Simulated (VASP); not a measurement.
Output of a VASP run:

### OUTCAR
```
 ion  position               nearest neighbor table
   1  0.000  0.000  0.500-   2 2.66   3 2.66   3 2.66   2 2.66   3 2.66   2 2.66
   2  0.333  0.667  0.591-   1 2.66   1 2.66   1 2.66
   3  0.667  0.333  0.409-   1 2.66   1 2.66   1 2.66
  LATTYP: Found a hexagonal cell.
 ALAT       =     3.7367330000
 C/A-ratio  =     4.5761551601
 Subroutine PRICEL returns:
 Original cell was already a primitive cell.
 Subroutine GETGRP returns: Found 12 space group operations
The static configuration has the point symmetry D_3d.
The dynamic configuration has the point symmetry D_3d.
 Subroutine INISYM returns: Found 12 space group operations
 Subroutine IBZKPT returns following result:
 Found      8 irreducible k-points:

 Following reciprocal coordinates:
            Coordinates               Weight
  0.000000  0.000000  0.000000      1.000000
  0.142857 -0.000000  0.000000      6.000000
  0.285714 -0.000000  0.000000      6.000000
  0.428571 -0.000000  0.000000      6.000000
  0.142857  0.142857  0.000000      6.000000
  0.285714  0.142857  0.000000     12.000000
  0.428571  0.142857  0.000000      6.000000
  0.285714  0.285714  0.000000      6.000000
   k-points           NKPTS =      8   k-points in BZ     NKDIM =      8   number of bands    NBANDS=     16
   number of dos      NEDOS =    301   number of ions     NIONS =      3
   total plane-waves  NPLWV =  56448
   dimension x,y,z NGX =    24 NGY =   24 NGZ =   98
   dimension x,y,z NGXF=    48 NGYF=   48 NGZF=  196
   ions per type =               1   2
   PREC   = accura    normal or accurate (medium, high low for compatibility)
   ISTART =      0    job   : 0-new  1-cont  2-samecut
   ICHARG =      2    charge: 1-file 2-atom 10-const
   ISPIN  =      1    spin polarized calculation?
   LNONCOLLINEAR =      F non collinear calculations
   LSORBIT =      F    spin-orbit coupling
   INIWAV =      1    electr: 0-lowe 1-rand  2-diag
   ENCUT  =  300.0 eV  22.05 Ry    4.70 a.u.   5.28  5.28 24.15*2*pi/ulx,y,z
   NELM   =    100;   NELMIN=  2; NELMDL= -5     # of ELM steps
   EDIFF  = 0.1E-05   stopping-criterion for ELM
   LREAL  =      F    real-space projection
   NLSPLINE    = F    spline interpolate recip. space projectors
   LMAXMIX     =    4 max onsite mixed and CHGCAR
   VOSKOWN=      0    Vosko Wilk Nusair interpolation
   EDIFFG = 0.1E-04   stopping-criterion for IOM
   NSW    =      0    number of steps for IOM
   NBLOCK =      1;   KBLOCK =      1    inner block; outer block
   IBRION =     -1    ionic relax: 0-MD 1-quasi-New 2-CG
   NFREE  =      0    steps in history (QN), initial steepest desc. (CG)
   ISIF   =      2    stress and relaxation
   ISYM   =      2    0-nonsym 1-usesym 2-fastsym
   TEIN   =    0.0    initial temperature
   TEBEG  =    0.0;   TEEND  =   0.0 temperature during run
   SMASS  =  -3.00    Nose mass-parameter (am)
   PSTRESS=    0.0 pullay stress
   NELECT =      24.0000    total number of electrons
   EFERMI =   0.00;   METHOD = LEGACY
   ISMEAR =     0;   SIGMA  =   0.14  broadening in eV -4-tet -1-fermi 0-gaus
   IALGO  =     38    algorithm
   LDIAG  =      T    sub-space diagonalisation (order eigenvalues)
   IMIX   =      4    mixing-type and parameters
     AMIX     =   0.40;   BMIX     =  1.00
     AMIX_MAG =   1.60;   BMIX_MAG =  1.00
     AMIN     =   0.10
   GGA     = PE    functional components
   VOSKOWN =     0    Vosko Wilk Nusair interpolation
   LHFCALC =     F    Hartree Fock is set to
   LHFONE  =     F    Hartree Fock one center treatment
   AEXX    =    0.0000 exact exchange contribution
   IVDW    =     0    specifies the selected vdW correction
   LEPSILON=     F    determine dielectric tensor
   LRPA    =     F    only Hartree local field effects (RPA)
  energy-cutoff  :      300.00
  volume of cell :      206.78
      direct lattice vectors                 reciprocal lattice vectors
     3.736733000  0.000000000  0.000000000     0.267613447  0.154506723  0.000000000
    -1.868367000  3.236106000  0.000000000     0.000000000  0.309013364  0.000000000
     0.000000000  0.000000000 17.099870000     0.000000000  0.000000000  0.058479977
...
```

File OSZICAR:
```
       N       E                     dE             d eps       ncg     rms          rms(c)
DAV:   1     0.129202626939E+03    0.12920E+03   -0.89084E+03   328   0.780E+02
DAV:   2    -0.791087022121E+01   -0.13711E+03   -0.13603E+03   336   0.216E+02
DAV:   3    -0.208766855898E+02   -0.12966E+02   -0.12949E+02   496   0.584E+01
DAV:   4    -0.210602030909E+02   -0.18352E+00   -0.18348E+00   328   0.776E+00
DAV:   5    -0.210701122860E+02   -0.99092E-02   -0.99087E-02   456   0.120E+00    0.147E+01
DAV:   6    -0.195990066239E+02    0.14711E+01   -0.66529E+00   296   0.139E+01    0.606E+00
DAV:   7    -0.195236130610E+02    0.75394E-01   -0.54419E-01   328   0.430E+00    0.214E+00
DAV:   8    -0.195237742207E+02   -0.16116E-03   -0.77595E-02   368   0.159E+00    0.505E-01
DAV:   9    -0.195219116234E+02    0.18626E-02   -0.70130E-03   360   0.656E-01    0.176E-01
DAV:  10    -0.195210693940E+02    0.84223E-03   -0.13763E-03   400   0.231E-01    0.793E-02
DAV:  11    -0.195209669343E+02    0.10246E-03   -0.68904E-05   360   0.539E-02    0.289E-02
DAV:  12    -0.195206812078E+02    0.28573E-03   -0.53656E-04   360   0.882E-02    0.223E-02
DAV:  13    -0.195208296366E+02   -0.14843E-03   -0.75287E-05   344   0.404E-02    0.178E-02
DAV:  14    -0.195208524953E+02   -0.22859E-04   -0.16781E-05   352   0.145E-02    0.120E-02
DAV:  15    -0.195209371127E+02   -0.84617E-04   -0.23813E-05   352   0.171E-02    0.690E-03
DAV:  16    -0.195209923732E+02   -0.55261E-04   -0.20202E-06   296   0.476E-03    0.588E-03
DAV:  17    -0.195210555081E+02   -0.63135E-04   -0.61487E-06   312   0.730E-03    0.756E-04
DAV:  18    -0.195210763878E+02   -0.20880E-04   -0.19236E-06   296   0.377E-03    0.102E-03
DAV:  19    -0.195210803102E+02   -0.39224E-05   -0.25872E-07   272   0.152E-03    0.531E-04
DAV:  20    -0.195210816620E+02   -0.13517E-05   -0.10707E-07   240   0.988E-04    0.139E-04
DAV:  21    -0.195210817281E+02   -0.66088E-07   -0.78975E-09   216   0.355E-04
   1 F= -.19521082E+02 E0= -.19520863E+02  d E =-.437456E-03
```

File OUTCAR:
```
------------------------ aborting loop because EDIFF is reached ----------------------------------------
  FORCE on cell =-STRESS in cart. coord.  units (eV):
  Direction    XX          YY          ZZ          XY          YZ          ZX
  --------------------------------------------------------------------------------------
  Total        2.1804621      2.1804625      1.9238626     -0.0000003      0.0000000      0.0000000
  in kB       16.8947398     16.8947429     14.9065460     -0.0000026      0.0000000      0.0000000
  external PRESSURE =      16.2320096 kB  Pullay stress =       0.0000000 kB
  volume of cell :      206.78
      direct lattice vectors                 reciprocal lattice vectors
     3.736733000  0.000000000  0.000000000     0.267613447  0.154506723  0.000000000
    -1.868367000  3.236106000  0.000000000     0.000000000  0.309013364  0.000000000
     0.000000000  0.000000000 17.099870000     0.000000000  0.000000000  0.058479977
  FREE ENERGIE OF THE ION-ELECTRON SYSTEM (eV)
  ---------------------------------------------------
  free  energy   TOTEN  =       -19.5210817281 eV

  energy  without entropy=      -19.5206442724  energy(sigma->0) =      -19.52086300
```
(Selected blocks of OUTCAR.)

**POSCAR**
```
ZrSe2
1
    3.7367330000     0.0000000000     0.0000000000
   -1.8683670000     3.2361060000     0.0000000000
    0.0000000000     0.0000000000    17.0998700000
Zr Se
1 2
Direct
  0.0000000000   0.0000000000   0.5000000000
  0.3333330000   0.6666670000   0.5906400000
  0.6666670000   0.3333330000   0.4093600000
```

Task: Reconstruct the remaining input files.

Result: Several could match; the one computed here: the input of the run itself, PBE GGA, plane waves, VASP's PBE PAW potentials (set 64).

INCAR:
```
ALGO = Normal
EDIFF = 1E-6
ENCUT = 300
GGA = PE
ISIF = 2
ISMEAR = 0
LASPH = .TRUE.
LCHARG = .FALSE.
LMAXMIX = 4
LREAL = .FALSE.
LWAVE = .FALSE.
NELM = 100
PREC = Accurate
SIGMA = 0.136
SYSTEM = ZrSe2
```

File KPOINTS:
```
kpoints
0
G
 7 7 1
0 0 0
```

POTCAR, in this order: Zr_sv Se (PBE.64 set). Program: vasp_std.

At this cut-off the stress carries a Pulay error, which pulls relaxed volumes low. The cell holds a wide vacuum, so values per volume refer to the whole cell.

The cell is a sheet with vacuum, built from a generated structure.
